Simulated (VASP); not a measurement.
# BN in VASP: notebook

The runs below take BN through single point, with LDA, HSE06.

Everything below comes from runs of VASP 6.6.1. Logs are shortened: lines on timing, memory, paths and dates and some standing lists are left out, and cuts for length are marked.

### 1 The cell of the first run

The cell holds a slab with vacuum, 4 atoms: a = 2.488 Å, b = 2.488 Å, c = 29.700 Å, α = 90.00°, β = 90.00°, γ = 120.00°.

### 2 Single point, LDA

INCAR

```
SYSTEM = BN
PREC = Accurate ; ENCUT = 520
EDIFF = 1E-6 ; ISMEAR = 0
SIGMA = 0.01 ; LREAL = .False.
LASPH = .True. ; NELM = 80
ALGO = Normal ; ISIF = 2
LWAVE = .False. ; LCHARG = .False.
LDIPOL = .True. ; IDIPOL = 3
DIPOL = 0.5 0.5 0.500 ; NBANDS = 16
LUSENCCL = .False.
```

KPOINTS

```
Automatic mesh
0
Gamma
  6 6 1
  0 0 0
```

POSCAR

```
BN
1.0
    2.4876464700      0.0000000000      0.0000000000
   -1.2438232350      2.1543650387      0.0000000000
    0.0000000000      0.0000000000     29.7000000000
B N
2 2
Direct
    0.3333333333      0.6666666667      0.4453665976
    0.6666666667      0.3333333333      0.5546334024
    0.6666666667      0.3333333333      0.4452842025
    0.3333333333      0.6666666667      0.5547157975
```

Potentials or basis: VASP PAW LDA potentials, release 64 (B, N).

Command:

```bash
> cat potpaw_LDA.64/B/POTCAR potpaw_LDA.64/N/POTCAR > POTCAR
> mpirun -np 1 vasp_std > vasp.out
```

OUTCAR:

```text
SYSTEM = BN
   PREC = Accurate
   ENCUT = 520
   EDIFF = 1E-6
   ISMEAR = 0
   LREAL = .False.
   LASPH = .True.
   NELM = 80
   ISIF = 2

 ion  position               nearest neighbor table
   1  0.333  0.667  0.445-   3 1.44   3 1.44   3 1.44
   2  0.667  0.333  0.555-   4 1.44   4 1.44   4 1.44
   3  0.667  0.333  0.445-   1 1.44   1 1.44   1 1.44
   4  0.333  0.667  0.555-   2 1.44   2 1.44   2 1.44

  LATTYP: Found a hexagonal cell.
 ALAT       =     2.4876464700
 C/A-ratio  =    11.9389954956

  Lattice vectors:

 A1 = (   2.4876464700,   0.0000000000,   0.0000000000)
 A2 = (  -1.2438232350,   2.1543650387,   0.0000000000)
 A3 = (   0.0000000000,   0.0000000000,  29.7000000000)

Analysis of symmetry for initial positions (statically):
=====================================================================
 Subroutine PRICEL returns:
 Original cell was already a primitive cell.

 Routine SETGRP: Setting up the symmetry group for a
 hexagonal supercell.

 Subroutine GETGRP returns: Found 12 space group operations
 (whereof 12 operations were pure point group operations)
 out of a pool of 24 trial point group operations.

The static configuration has the point symmetry D_3d.

Analysis of symmetry for dynamics (positions and initial velocities):
=====================================================================
 Subroutine PRICEL returns:
 Original cell was already a primitive cell.

 Routine SETGRP: Setting up the symmetry group for a
 hexagonal supercell.

 Subroutine GETGRP returns: Found 12 space group operations
 (whereof 12 operations were pure point group operations)
 out of a pool of 24 trial point group operations.

The dynamic configuration has the point symmetry D_3d.

 Subroutine INISYM returns: Found 12 space group operations
 (whereof 12 operations are pure point group operations),
 and found     1 'primitive' translations

----------------------------------------------------------------------------------------

                                     Primitive cell

  volume of cell :     159.1712

  direct lattice vectors                    reciprocal lattice vectors
     2.487646470  0.000000000  0.000000000     0.401986380  0.232086945 -0.000000000
    -1.243823235  2.154365039  0.000000000     0.000000000  0.464173890  0.000000000
     0.000000000  0.000000000 29.700000000     0.000000000 -0.000000000  0.033670034

  length of vectors
     2.487646470  2.487646470 29.700000000     0.464173890  0.464173890  0.033670034

  position of ions in fractional coordinates (direct lattice)
     0.333333333  0.666666667  0.445366598
     0.666666667  0.333333333  0.554633402
     0.666666667  0.333333333  0.445284202
     0.333333333  0.666666667  0.554715798

  ion indices of the primitive-cell ions
   primitive index   ion index
                 1           1
                 2           2
                 3           3
                 4           4

----------------------------------------------------------------------------------------

 KPOINTS: Automatic mesh

Automatic generation of k-mesh.
 Grid dimensions read from file:
 generate k-points for:    6    6    1

 Generating k-lattice:

  Cartesian coordinates                     Fractional coordinates (reciprocal lattice)
     0.066997730  0.038681157 -0.000000000     0.166666667 -0.000000000  0.000000000
     0.000000000  0.077362315  0.000000000     0.000000000  0.166666667  0.000000000
     0.000000000 -0.000000000  0.033670034     0.000000000  0.000000000  1.000000000

  Length of vectors
     0.077362315  0.077362315  0.033670034

  Shift w.r.t. Gamma in fractional coordinates (k-lattice)
     0.000000000  0.000000000  0.000000000

 Subroutine IBZKPT returns following result:
 ===========================================

 Found      7 irreducible k-points:

 Following reciprocal coordinates:
            Coordinates               Weight
  0.000000  0.000000  0.000000      1.000000
  0.166667  0.000000  0.000000      6.000000
  0.333333  0.000000  0.000000      6.000000
  0.500000  0.000000  0.000000      3.000000
  0.166667  0.166667  0.000000      6.000000
  0.333333  0.166667  0.000000     12.000000
  0.333333  0.333333  0.000000      2.000000
   k-points           NKPTS =      7   k-points in BZ     NKDIM =      7   number of bands    NBANDS=     16
   number of dos      NEDOS =    301   number of ions     NIONS =      4
   total plane-waves  NPLWV =  89600
   dimension x,y,z NGX =    20 NGY =   20 NGZ =  224
   dimension x,y,z NGXF=    40 NGYF=   40 NGZF=  448
   ions per type =               2   2
   NGX,Y,Z   is equivalent  to a cutoff of  13.37, 13.37, 12.54 a.u.
   NGXF,Y,Z  is equivalent  to a cutoff of  26.73, 26.73, 25.08 a.u.
 SYSTEM =  BN
   PREC   = accura    normal or accurate (medium, high low for compatibility)
   ISTART =      0    job   : 0-new  1-cont  2-samecut
   ICHARG =      2    charge: 1-file 2-atom 10-const
   ISPIN  =      1    spin polarized calculation?
   LNONCOLLINEAR =      F non collinear calculations
   LSORBIT =      F    spin-orbit coupling
   LASPH  =      T    aspherical Exc in radial PAW
   ENCUT  =  520.0 eV  38.22 Ry    6.18 a.u.   4.63  4.63 55.22*2*pi/ulx,y,z
   NELM   =     80;   NELMIN=  2; NELMDL= -5     # of ELM steps
   EDIFF  = 0.1E-05   stopping-criterion for ELM
   LREAL  =      F    real-space projection
   EDIFFG = 0.1E-04   stopping-criterion for IOM
   NSW    =      0    number of steps for IOM
   IBRION =     -1    ionic relax: 0-MD 1-quasi-New 2-CG
   NFREE  =      0    steps in history (QN), initial steepest desc. (CG)
   ISIF   =      2    stress and relaxation
   ISYM   =      2    0-nonsym 1-usesym 2-fastsym
   POTIM  = 0.5000    time-step for ionic-motion
   TEBEG  =    0.0;   TEEND  =   0.0 temperature during run
   PSTRESS=    0.0 pullay stress
   NELECT =      16.0000    total number of electrons
   NUPDOWN=      -1.0000    fix difference up-down
   EMIN   =  10.00;   EMAX   =-10.00  energy-range for DOS
   EFERMI =   0.00;   METHOD = LEGACY
   ISMEAR =     0;   SIGMA  =   0.01  broadening in eV -4-tet -1-fermi 0-gaus
   EFERMI_NEDOS =   21; number of points for ismear=-14 and -15
   IALGO  =     38    algorithm
   IMIX   =      4    mixing-type and parameters
     AMIX     =   0.40;   BMIX     =  1.00
     AMIX_MAG =   1.60;   BMIX_MAG =  1.00
  volume/ion in A,a.u.               =      39.79       268.54
  Fermi-wavevector in a.u.,A,eV,Ry     =   0.761190  1.438441  7.883365  0.579411
  Thomas-Fermi vector in A             =   1.860375
   LORBIT       =      0    0 simple, 1 ext, 2 COOP (PROOUT), +10 PAW based schemes
   GGA     = CA    functional components
   LHFCALC =     F    Hartree Fock is set to
   AEXX    =    0.0000 exact exchange contribution
   IVDW    =     0    specifies the selected vdW correction
   LEPSILON=     F    determine dielectric tensor
   LRPA    =     F    only Hartree local field effects (RPA)
 non-spin polarized calculation
 Gauss-broadening in eV      SIGMA  =   0.01
  energy-cutoff  :      520.00
  volume of cell :      159.17
 maximum number of plane-waves:      4330
 NGX is ok and might be reduce to    20
   NGX =  9   NGY =  9   NGZ =111

 number of electron      15.9999999 magnetization

 dipolmoment           0.000000      0.000000      0.000000 electrons x Angstroem

 Free energy of the ion-electron system (eV)
  ---------------------------------------------------
  ext. energy  EPLUGINS =         0.00000000
  ---------------------------------------------------
  free energy    TOTEN  =       -38.52618071 eV

  energy without entropy =      -38.52618071  energy(sigma->0) =      -38.52618071

 E-fermi :  -4.2069     XC(G=0):  -2.6478

 val. band max:       -4.2779958698   @ k =   0.3333   0.3333   0.0000
 cond. band min:       0.0568834992   @ k =   0.5000   0.0000   0.0000
 fundamental gap:      4.3348793690
 Fermi energy:        -4.2069120472

 k-point     1 :       0.0000    0.0000    0.0000
  band No.  band energies     occupation
      1     -21.9049      2.00000
      2     -21.7200      2.00000
      3     -10.2548      2.00000
      4      -9.0480      2.00000
      5      -5.5761      2.00000
      6      -5.5761      2.00000
[... 8 lines left out ...]
     15       3.3534      0.00000
     16       4.4596      0.00000

 k-point     2 :       0.1667    0.0000    0.0000
  band No.  band energies     occupation
      1     -21.3638      2.00000
      2     -21.1904      2.00000
      3      -9.5134      2.00000
      4      -8.3533      2.00000
      5      -7.5276      2.00000
      6      -7.5067      2.00000
[... 8 lines left out ...]
     15       4.1189      0.00000
     16       5.0779      0.00000

 k-point     3 :       0.3333    0.0000    0.0000
  band No.  band energies     occupation
      1     -19.8960      2.00000
      2     -19.7627      2.00000
      3     -11.1399      2.00000
      4     -11.0887      2.00000
      5      -7.8757      2.00000
      6      -7.8382      2.00000
[... 8 lines left out ...]
     15       5.9151      0.00000
     16       6.2677      0.00000

 k-point     4 :       0.5000    0.0000    0.0000
  band No.  band energies     occupation
      1     -18.6598      2.00000
      2     -18.6177      2.00000
      3     -13.1936      2.00000
      4     -13.1575      2.00000
      5      -8.4399      2.00000
      6      -8.4002      2.00000
[... 8 lines left out ...]
     15       9.0887      0.00000
     16       9.1061      0.00000

 k-point     5 :       0.1667    0.1667    0.0000
  band No.  band energies     occupation
      1     -20.3464      2.00000
      2     -20.1977      2.00000
      3      -9.7467      2.00000
      4      -9.7392      2.00000
      5      -8.2197      2.00000
      6      -8.1739      2.00000
[... 8 lines left out ...]
     15       5.2019      0.00000
     16       6.0222      0.00000

 k-point     6 :       0.3333    0.1667    0.0000
  band No.  band energies     occupation
      1     -18.7786      2.00000
      2     -18.6967      2.00000
      3     -12.3716      2.00000
      4     -12.3252      2.00000
      5      -9.5987      2.00000
      6      -9.5554      2.00000
[... 8 lines left out ...]
     15       8.2899      0.00000
     16       8.5144      0.00000

 k-point     7 :       0.3333    0.3333    0.0000
  band No.  band energies     occupation
      1     -18.0217      2.00000
      2     -18.0217      2.00000
      3     -12.3767      2.00000
      4     -12.2786      2.00000
      5     -11.3360      2.00000
      6     -11.3360      2.00000
[... 8 lines left out ...]
     15      10.1147      0.00000
     16      11.6458      0.00000

------------------------ aborting loop because EDIFF is reached ----------------------------------------

 vacuum level on the upper side and lower side of the slab       (xc-potential included)        -0.009        -0.009

  FORCE on cell =-STRESS in cart. coord.  units (eV):
  Direction    XX          YY          ZZ          XY          YZ          ZX
  --------------------------------------------------------------------------------------
  -------------------------------------------------------------------------------------
  Total        0.2212444      0.2212444     -0.0372045      0.0000000     -0.0000000     -0.0000000
  in kB        2.2269907      2.2269907     -0.3744912      0.0000000     -0.0000000     -0.0000000
  external PRESSURE =       1.3598301 kB  Pullay stress =       0.0000000 kB

 VOLUME and BASIS-vectors are now :
 -----------------------------------------------------------------------------
  energy-cutoff  :      520.00
  volume of cell :      159.17
      direct lattice vectors                 reciprocal lattice vectors
     2.487646470  0.000000000  0.000000000     0.401986380  0.232086945 -0.000000000
    -1.243823235  2.154365039  0.000000000     0.000000000  0.464173890  0.000000000
     0.000000000  0.000000000 29.700000000     0.000000000 -0.000000000  0.033670034

 POSITION                                       TOTAL-FORCE (eV/Angst)
 -----------------------------------------------------------------------------------
     -0.00000      1.43624     13.22739        -0.000000      0.000000     -0.000624
      1.24382      0.71812     16.47261         0.000000     -0.000000      0.000624
      1.24382      0.71812     13.22494        -0.000000      0.000000      0.000470
     -0.00000      1.43624     16.47506         0.000000      0.000000     -0.000470
 -----------------------------------------------------------------------------------
    total drift:                                0.000000     -0.000000      0.000000

  FREE ENERGIE OF THE ION-ELECTRON SYSTEM (eV)
  ---------------------------------------------------
  free  energy   TOTEN  =       -38.5261807059 eV

  energy  without entropy=      -38.5261807059  energy(sigma->0) =      -38.52618071

 vacuum level on the upper side and lower side of the slab         1.867         1.867
```

It took 23 s on 1 × NVIDIA H100 80GB with 1 thread of Intel Xeon Platinum 8481C at 2.70GHz (Sapphire Rapids), shared host; peak memory 1.2 GiB.

Results:

```yaml
Free_energy: -38.5262 eV
Band_gap_on_the_k_mesh: 4.33 eV, indirect (least direct gap 4.67 eV)
```

Levels at points of the mesh, in eV from the valence-band top:
| k point | band 6 | band 7 | band 8 | band 9 | band 10 | band 11 |
| --- | --- | --- | --- | --- | --- | --- |
| (0.00, 0.00, 0.00) | -1.30 | -1.28 | -1.28 | 4.91 | 5.54 | 6.17 |
| (0.50, 0.00, 0.00) | -4.12 | -1.23 | -0.63 | 4.33 | 5.14 | 9.88 |

Caveat: the k points lie up to 0.49 Å⁻¹ apart.

(Continued in part 2 of 2.)
